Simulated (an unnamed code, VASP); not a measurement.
# BP in two plane-wave programs

One calculation is typed for both programs; each brings its own data sets and cutoff. How far apart do they land?

Calculated with the unnamed code; plane waves, with VASP 6.6.1 beside it; band structure at PBE and single point at PBE.

## Step 1: Set-up

The cell holds 2 atoms: 1 B and 1 P. Cell: a = 3.091 Å, b = 3.091 Å, c = 8.000 Å, α = 90.0°, β = 90.0°, γ = 120.0°. Vacuum lies along c.

## Step 2: unnamed code: band structure, PBE

The unnamed code runs on its default PAW (the set named soft_2) files.

Levels along a path test the potential and the projectors away from the mesh points.

File input.yaml:

```yaml
crystal:
  lattice:
    - [3.0907006461, 0.0, 0.0]
    - [-1.545350323, 2.676625275, 0.0]
    - [0.0, 0.0, 8.0]
  atoms:
    - { symbol: B, position: [0.3333333333, 0.6666666667, 0.4996821141] }
    - { symbol: P, position: [0.6666666667, 0.3333333333, 0.5003178859] }
hamiltonian:
  xc: pbe
  pseudopotentials: { kind: paw }
kpoints:
  mp_grid: { grid: [9, 9, 1] }
  band_path:
    path:
      - [0.0, 0.0, 0.0]
      - [0.13636, 0.0, 0.0]
      - [0.31818, 0.0, 0.0]
      - [0.5, 0.0, 0.0]
      - [0.4697, 0.06061, 0.0]
      - [0.40909, 0.18182, 0.0]
      - [0.34848, 0.30303, 0.0]
      - [0.33333, 0.33333, 0.0]
      - [0.30303, 0.30303, 0.0]
      - [0.18182, 0.18182, 0.0]
      - [0.06061, 0.06061, 0.0]
      - [0.0, 0.0, 0.0]
      - [0.0, 0.0, 0.18182]
      - [0.0, 0.0, 0.36364]
      - [0.0, 0.0, 0.5]
      - [0.13636, 0.0, 0.5]
      - [0.31818, 0.0, 0.5]
      - [0.5, 0.0, 0.5]
      - [0.4697, 0.06061, 0.5]
      - [0.40909, 0.18182, 0.5]
      - [0.34848, 0.30303, 0.5]
      - [0.33333, 0.33333, 0.5]
      - [0.30303, 0.30303, 0.5]
      - [0.18182, 0.18182, 0.5]
      - [0.06061, 0.06061, 0.5]
      - [0.5, 0.0, 0.5]
      - [0.5, 0.0, 0.31818]
      - [0.5, 0.0, 0.13636]
      - [0.5, 0.0, 0.0]
      - [0.33333, 0.33333, 0.13636]
      - [0.33333, 0.33333, 0.31818]
      - [0.33333, 0.33333, 0.5]
    npoints: 1
scf:
  occupations: { method: gaussian, width: 0.01 }
  n_extra_bands: 7
output:
  forces: true
  eigenvalues: true
  write_density: true
  write_potential: true
  elf: true
  volumetric_format: npy
```

On the command line:

```console
$ dft run input.yaml --threads 2 --pin off --max-ram 4608MiB --backend cpu --events-out ev --progress --plain --runs-dir out
```

Numbers of over 12 decimals in the logs are rounded to 6 here.

What it wrote:

```text
scf.n_extra_bands = 7 over 4 filled bands (N_el = 8.0): the run solves 11 bands
Engine: dft, x86_64-unknown-linux-gnu
Pseudopotentials: kind: paw
Pseudopotential: B, paw, valence charge 3, recommended cutoff 420 eV (normal), B.paw
Pseudopotential: P, paw, valence charge 5, recommended cutoff 420 eV (normal), P.paw
Functional definition: PBE
  parameter kappa = 0.804
  parameter beta = 0.066725
  exchange = pbe_x(kappa = kappa, mu = beta*pi^2/3)
  correlation = pbe_c(beta = beta)
Crystal: 2 atoms, lattice volume = 66.181 Å³
Basis set: ecut = 420 eV, 1251 PW (Γ), exchange–correlation on 48×48×108 points (8 copies of the dense FFT grid, shifted against one another)
Bands: 11, of which v1, the nominal top of the filled ones, is band 4 counted from 1 (3 counted from 0)
Symmetry: 6 space group operations
Space group: P3m1 (ITA 156), of the structure as read, at distance tolerance 4.0e-5 Å
k-points: 12 of 81 (time reversal used)
Non-local potential: B, projectors of the file, l = 0: 2, l = 1: 2, l = 2: 1
Non-local potential: P, projectors of the file, l = 0: 2, l = 1: 2, l = 2: 2
PAW form: soft (Blöchl's): semilocal exchange-correlation on the pseudo side does not see the compensation charge
PAW one-centre angular grid: B, 110 points (default); XC on 64 Gauss nodes
PAW one-centre angular grid: P, 110 points (default); XC on 64 Gauss nodes
Initial density: superposition of atomic densities (neutral atoms: chi_scale 0, normalization atom), corrected by the library's trained network
Initial wavefunctions: pseudopotential atomic-orbital guess
Functional: x = pbe(κ = 0.804, μ = 0.219515), c = pbe(β = 0.066725)
SCF iter   1: F=—  HF=-911.507834 eV  |F-HF|=—  |Δ(HF+E_count)|=         —  Δρ=1.43e-3  dr2=2.37e-3  ethr=1.77e-3  ⟨swp⟩=6.8  Hψ=1125  notcnv=0
preconditioner: auto → none  [insulator: Δε(μ)=0.721 eV  Ē_g=13.675 eV  σ=0.010 eV  W_gap=1.00  n_scr=4 (ndim 8)  ℏωp=12.9 eV  f_vac=0.471  D(μ)=0.00/eV (n_scr^D=0)  ε∞_Penn≈1.9]
SCF iter   2: F=—  HF=-911.509042 eV  |F-HF|=—  |Δ(HF+E_count)|=   1.21e-3  Δρ=6.08e-4  dr2=2.85e-4  ethr=2.97e-5  ⟨swp⟩=3.1  Hψ=380  notcnv=0  defer=21
SCF iter   3: F=—  HF=-911.509619 eV  |F-HF|=—  |Δ(HF+E_count)|=   5.77e-4  Δρ=1.64e-4  dr2=1.69e-5  ethr=3.57e-6  ⟨swp⟩=4.2  Hψ=277  notcnv=0  defer=21
SCF iter   4: F=—  HF=-911.509682 eV  |F-HF|=—  |Δ(HF+E_count)|=   6.32e-5  Δρ=9.17e-5  dr2=1.12e-5  ethr=2.11e-7  ⟨swp⟩=3.4  Hψ=272  notcnv=0  defer=21
SCF iter   5: F=—  HF=-911.509679 eV  |F-HF|=—  |Δ(HF+E_count)|=   2.70e-6  Δρ=2.17e-5  dr2=3.77e-7  ethr=1.40e-7  ⟨swp⟩=2.5  Hψ=192  notcnv=0  defer=21
SCF iter   6: F=—  HF=-911.509679 eV  |F-HF|=—  |Δ(HF+E_count)|=   1.05e-7  Δρ=1.13e-5  dr2=1.53e-7  ethr=1.25e-9  ⟨swp⟩=16.2  Hψ=1088  notcnv=0
SCF iter   7: F=-911.509679 eV  HF=-911.509679 eV  |F-HF|=8.62e-9  |Δ(HF+E_count)|=   3.21e-8  Δρ=3.85e-6  dr2=1.65e-8  ethr=1.25e-9  ⟨swp⟩=10.1  Hψ=681  notcnv=0
SCF 1 converged in 7 iterations: F = -911.509679 eV  dr2 = 1.65e-8
  greatest PAW one-centre occupation: 0.786 electrons in one spin orbital (limit 2), on the P atom at site 1 (counted from 0), in its partial waves of l = 0
NSCF: frozen V_eff on 32 k-points
WARN: The output density's exchange-correlation potential varies sharply where the density is thin. Do not read a vacuum level from v_tot or v_xc, or from such a field of the output density. On a cell that repeats whose density bears no net charge and no dipole along the vacuum's axis use v_es (v_loc + v_h of the components); under efield.dipole_correction with no amplitude use v_es + v_field, which holds any externa [...]
SCF converged after 7 iterations
Free energy (F): -911.509679 eV
Harris-Foulkes:  -911.509679 eV  (|F-HF|=8.62e-9)
Internal energy: -911.509679 eV  (E = F + TS)
E sigma→0 (E₀):  -911.509679 eV
Fermi energy:    0.342207 eV
--- Per-component energies (eV) ---
  E_band       = -50.741612
  E_kinetic    = 123.581769
  E_local      = -617.604680  (includes V_loc(G=0)·N_el)
  E_nonlocal   = 47.043553
  E_hartree    = 253.467221
  E_xc         = -94.688288
  E_vxc        = -100.076129  (∫ρ·V_xc dr)
  E_paw        = -648.445125  (= ΣΔE_a)
  E_vpaw       = -10.621672  (= ΣTr[D̂ρ^β])
  E_aug_tail   = -0.000000  (compensation charges beyond the density's cutoff)
  E_ewald      = 25.135871
  E_smearing   = -0.000000  (= −TS)
  E_closure    = 0.000000  (closes the sum)
  Σ components = -911.509679   (vs F -911.509679, Δ=0.00e0)
--- Forces (eV/Å), atoms counted from 1 ---
  atom   1  B      0.00000000     0.00000000     0.00851205
  atom   2  P      0.00000000     0.00000000    -0.00841137
  max |Σ_I F_I| component: 1.01e-4 eV/Å
--- Band table (eV; the first three rows and the last of 12) ---
  k-point 0: bands = [-14.3690, -4.7126, -1.6483, -1.6483, 3.1575, 4.9356, 4.9356, 6.6352, ... 3 higher]
  k-point 1: bands = [-14.1646, -4.4896, -2.5708, -2.0322, 3.3974, 4.6484, 5.7509, 6.8622, ... 3 higher]
  k-point 2: bands = [-13.5605, -4.5619, -3.8296, -2.7848, 3.8939, 4.3040, 6.0566, 7.6238, ... 3 higher]
  k-point 11: bands = [-10.4889, -8.2201, -6.8551, -0.0327, 0.7171, 6.2454, 7.6145, 8.6938, ... 3 higher]
```

Wall time 1.2 s (2 threads of Intel Xeon Platinum 8488C (Sapphire Rapids), shared host); peak memory 0.33 GiB.

Reading the cycles: dr2 is the Hartree energy of the density residual (eV), the measure of convergence; HF is the Harris–Foulkes estimate of the energy, which meets the free energy F at convergence.

## Step 3: VASP: band structure, PBE

The same cell, functional, mesh and smearing now go to VASP, with its own data sets and cutoff.

Lines of VASP's logs that name or quote its potential files are left out.

File INCAR:

```
SYSTEM = BP
PREC = Accurate
ENCUT = 340
EDIFF = 1E-08
NELM = 100
ISMEAR = 0
SIGMA = 0.01
LREAL = .FALSE.
ALGO = Normal
GGA = PE
NBANDS = 10
LORBIT = 11
LWAVE = .TRUE.
LCHARG = .FALSE.
KPAR = 8
```

File POSCAR:

```
BP
1.0
    3.0907006461      0.0000000000      0.0000000000
   -1.5453503230      2.6766252750      0.0000000000
    0.0000000000      0.0000000000      8.0000000000
B P
1 1
Direct
    0.3333333333      0.6666666667      0.4996821141
    0.6666666667      0.3333333333      0.5003178859
```

File KPOINTS:

```
Automatic mesh
0
Gamma
9 9 1
0 0 0
```

File KPOINTS_OPT:

```
Line mode
12
Line-mode
Reciprocal
  0.00000000   0.00000000   0.00000000 GAMMA
  0.50000000   0.00000000   0.00000000 M

  0.50000000   0.00000000   0.00000000 M
  0.33333333   0.33333333   0.00000000 K

  0.33333333   0.33333333   0.00000000 K
  0.00000000   0.00000000   0.00000000 GAMMA

  0.00000000   0.00000000   0.00000000 GAMMA
  0.00000000   0.00000000   0.50000000 A

  0.00000000   0.00000000   0.50000000 A
  0.50000000   0.00000000   0.50000000 L

  0.50000000   0.00000000   0.50000000 L
  0.33333333   0.33333333   0.50000000 H

  0.33333333   0.33333333   0.50000000 H
  0.00000000   0.00000000   0.50000000 A

  0.50000000   0.00000000   0.50000000 L
  0.50000000   0.00000000   0.00000000 M

  0.33333333   0.33333333   0.00000000 K
  0.33333333   0.33333333   0.50000000 H
```

PAW data sets: B_GW and P_GW (PBE family, release 64).

On the command line:

```console
$ mpirun -np 8 vasp_std
```

What it wrote:

```text
[banner, memory and clock lines left out]
running    8 mpi-ranks, on    1 nodes
 distrk:  each k-point on    1 cores,    8 groups
 distr:  one band on    1 cores,    1 groups

 POSCAR found type information on POSCAR B P
 POSCAR found :  2 types and       2 ions
|                                                                             |
|           W    W    AA    RRRRR   N    N  II  N    N   GGGG   !!!           |
|           W    W   A  A   R    R  NN   N  II  NN   N  G    G  !!!           |
|           W    W  A    A  R    R  N N  N  II  N N  N  G       !!!           |
|           W WW W  AAAAAA  RRRRR   N  N N  II  N  N N  G  GGG   !            |
|           WW  WW  A    A  R   R   N   NN  II  N   NN  G    G                |
|           W    W  A    A  R    R  N    N  II  N    N   GGGG   !!!           |
|                                                                             |
|     For optimal performance we recommend to set                             |
|       NCORE = 2 up to number-of-cores-per-socket                            |
|     NCORE specifies how many cores store one orbital (NPAR=cpu/NCORE).      |
|     This setting can greatly improve the performance of VASP for DFT.       |
|     The default, NCORE=1 might be grossly inefficient on modern             |
|     multi-core architectures or massively parallel machines. Do your        |
|     Unfortunately you need to use the default for GW and RPA                |
|     calculations (for HF NCORE is supported but not extensively tested      |
|     yet).                                                                   |
|                                                                             |

 LDA part: xc-table for (Slater+PW92), standard interpolation
 POSCAR, INCAR and KPOINTS ok, starting setup
 FFT: planning ... GRIDC
 FFT: planning ... GRID_SOFT
 FFT: planning ... GRID
 WAVECAR not read
 entering main loop
       N       E                     dE             d eps       ncg     rms          rms(c)
DAV:   1     0.246744638688E+02    0.24674E+02   -0.26817E+03   240   0.430E+02
DAV:   2    -0.111961900461E+02   -0.35871E+02   -0.33932E+02   332   0.130E+02
DAV:   3    -0.132376977871E+02   -0.20415E+01   -0.20367E+01   342   0.314E+01
DAV:   4    -0.132738495510E+02   -0.36152E-01   -0.36133E-01   386   0.420E+00
DAV:   5    -0.132745066468E+02   -0.65710E-03   -0.65700E-03   362   0.447E-01    0.552E+00
DAV:   6    -0.122048000004E+02    0.10697E+01   -0.34414E+00   380   0.959E+00    0.243E+00
DAV:   7    -0.120199493841E+02    0.18485E+00   -0.28317E-01   362   0.314E+00    0.104E+00
DAV:   8    -0.119683117275E+02    0.51638E-01   -0.10922E-01   344   0.176E+00    0.192E-01
DAV:   9    -0.119648781262E+02    0.34336E-02   -0.68128E-03   324   0.498E-01    0.874E-02
DAV:  10    -0.119655998674E+02   -0.72174E-03   -0.47910E-04   270   0.154E-01    0.688E-02
DAV:  11    -0.119676837222E+02   -0.20839E-02   -0.62883E-04   270   0.142E-01    0.128E-02
DAV:  12    -0.119677856626E+02   -0.10194E-03   -0.24590E-05   266   0.309E-02    0.753E-03
DAV:  13    -0.119678045540E+02   -0.18891E-04   -0.94857E-06   314   0.182E-02    0.173E-03
DAV:  14    -0.119678060344E+02   -0.14803E-05   -0.58179E-07   342   0.388E-03    0.542E-04
DAV:  15    -0.119678067293E+02   -0.69493E-06   -0.53312E-08   294   0.148E-03    0.184E-04
DAV:  16    -0.119678067623E+02   -0.32970E-07   -0.66828E-09   340   0.527E-04    0.510E-05
DAV:  17    -0.119678067722E+02   -0.99496E-08   -0.69023E-10   294   0.165E-04
   1 F= -.11967807E+02 E0= -.11967807E+02  d E =-.162404E-44
 Start KPOINTS_OPT (optional k-point list driver)
k-point batch [1-12\108]
       N       E                     dE             ncg
DAV:   1    -0.248539892267E+03   -0.17549E+04      240
DAV:   2    -0.635301059065E+03   -0.38676E+03      370
DAV:   3    -0.657258682942E+03   -0.21958E+02      306
DAV:   4    -0.657597293849E+03   -0.33861E+00      428
DAV:   5    -0.657598712382E+03   -0.14185E-02      292
DAV:   6    -0.657598759623E+03   -0.47241E-04      444
DAV:   7    -0.657598759721E+03   -0.97735E-07      308
DAV:   8    -0.657598759723E+03   -0.28990E-08      438
[...]
k-point batch [97-108\108]
       N       E                     dE             ncg
DAV:   1    -0.293692582583E+03   -0.36764E+04      240
DAV:   2    -0.670415209481E+03   -0.37672E+03      348
DAV:   3    -0.686606189560E+03   -0.16191E+02      470
DAV:   4    -0.686649980519E+03   -0.43791E-01      376
DAV:   5    -0.686650233700E+03   -0.25318E-03      448
DAV:   6    -0.686650234350E+03   -0.65004E-06      384
DAV:   7    -0.686650234354E+03   -0.45571E-08      454
 writing wavefunctions
```

From OUTCAR (step 3):

```text
ion  position               nearest neighbor table
   1  0.333  0.667  0.500-   2 1.78   2 1.78   2 1.78
   2  0.667  0.333  0.500-   1 1.78   1 1.78   1 1.78

  LATTYP: Found a hexagonal cell.
 ALAT       =     3.0907006461
 C/A-ratio  =     2.5884098514

 Subroutine GETGRP returns: Found  6 space group operations
 (whereof  6 operations were pure point group operations)

The static configuration has the point symmetry C_3v.

 Found     12 irreducible k-points:

   k-points           NKPTS =     12   k-points in BZ     NKDIM =     12   number of bands    NBANDS=     10

   dimension x,y,z NGX =    20 NGY =   20 NGZ =   48
   dimension x,y,z NGXF=    40 NGYF=   40 NGZF=   96

   ENCUT  =  340.0 eV  24.99 Ry    5.00 a.u.   4.65  4.65 12.03*2*pi/ulx,y,z

   NELECT =       8.0000    total number of electrons

 k-points in reciprocal lattice and weights: Automatic mesh
   0.00000000  0.00000000  0.00000000       0.012
   0.11111111  0.00000000  0.00000000       0.074
   0.22222222  0.00000000  0.00000000       0.074
   0.33333333  0.00000000  0.00000000       0.074
   0.44444444  0.00000000  0.00000000       0.074
   0.11111111  0.11111111  0.00000000       0.074
   0.22222222  0.11111111  0.00000000       0.148
   0.33333333  0.11111111  0.00000000       0.148
   0.44444444  0.11111111  0.00000000       0.074
   0.22222222  0.22222222  0.00000000       0.074
   0.33333333  0.22222222  0.00000000       0.148
   0.33333333  0.33333333  0.00000000       0.025

 average (electrostatic) potential at core
       1 -32.8509       2 -80.2909

 E-fermi :  -0.6908

 k-point     1 :       0.0000    0.0000    0.0000
  band No.  band energies     occupation
      1     -15.1276      2.00000
      2      -5.4662      2.00000
      3      -2.3980      2.00000
      4      -2.3980      2.00000
      5       2.4061      0.00000
      6       4.1842      0.00000
      7       4.1842      0.00000
      8       5.8855      0.00000
      9       5.9684      0.00000
    ...

 k-point     2 :       0.1111    0.0000    0.0000
  band No.  band energies     occupation
      1     -14.9228      2.00000
      2      -5.2429      2.00000
      3      -3.3210      2.00000
      4      -2.7814      2.00000
      5       2.6461      0.00000
      6       3.8959      0.00000
      7       5.0011      0.00000
      8       6.1132      0.00000
      9       6.5929      0.00000
    ...

 k-point     3 :       0.2222    0.0000    0.0000
  band No.  band energies     occupation
      1     -14.3180      2.00000
      2      -5.3137      2.00000
      3      -4.5832      2.00000
      4      -3.5334      2.00000
      5       3.1410      0.00000
      6       3.5520      0.00000
      7       5.3104      0.00000
      8       6.8731      0.00000
      9       7.0326      0.00000
    ...

  Total        4.3580218      4.3580218     -0.0736894      0.0000000      0.0000000     -0.0000000
  in kB      105.5031621    105.5031621     -1.7839432      0.0000000      0.0000000     -0.0000000
  external PRESSURE =      69.7407937 kB  Pullay stress =       0.0000000 kB

  energy-cutoff  :      340.00
  volume of cell :       66.18
      direct lattice vectors                 reciprocal lattice vectors
     3.090700646  0.000000000  0.000000000     0.323551231  0.186802391  0.000000000
    -1.545350323  2.676625275  0.000000000     0.000000000  0.373604781  0.000000000
     0.000000000  0.000000000  8.000000000     0.000000000  0.000000000  0.125000000

 POSITION                                       TOTAL-FORCE (eV/Angst)
 -----------------------------------------------------------------------------------
     -0.00000      1.78442      3.99746        -0.000000      0.000000      0.008363
      1.54535      0.89221      4.00254         0.000000     -0.000000     -0.008363
 -----------------------------------------------------------------------------------
    total drift:                                0.000000     -0.000000      0.000026

  FREE ENERGIE OF THE ION-ELECTRON SYSTEM (eV)
  ---------------------------------------------------
  free  energy   TOTEN  =       -11.9678067722 eV

  energy  without entropy=      -11.9678067722  energy(sigma->0) =      -11.96780677

 total charge
# of ion       s       p       d       tot
------------------------------------------
    1        0.702   1.309   0.000   2.011
    2        1.093   1.911   0.147   3.151
--------------------------------------------------
tot          1.795   3.220   0.147   5.162

[... 3 further parts left out ...]
```

Within 0.02 Å the cell has space group P-6m2; at a tight tolerance a small distortion makes it P3m1.

(Part 1 of 2 ends here.)

[Lines on the potential files, build, host, timing and source positions are cut from VASP's logs without a mark.]

[Logs are printed without paths, hosts, clocks, repeated set-up lines and the standing remarks that a program may print on its own settings, such as how far it seeks lower states.]

[Hosts, paths, dates, database ids (printed as entryN), source tags and the programs' standing remarks are cut or masked in the printed files.]
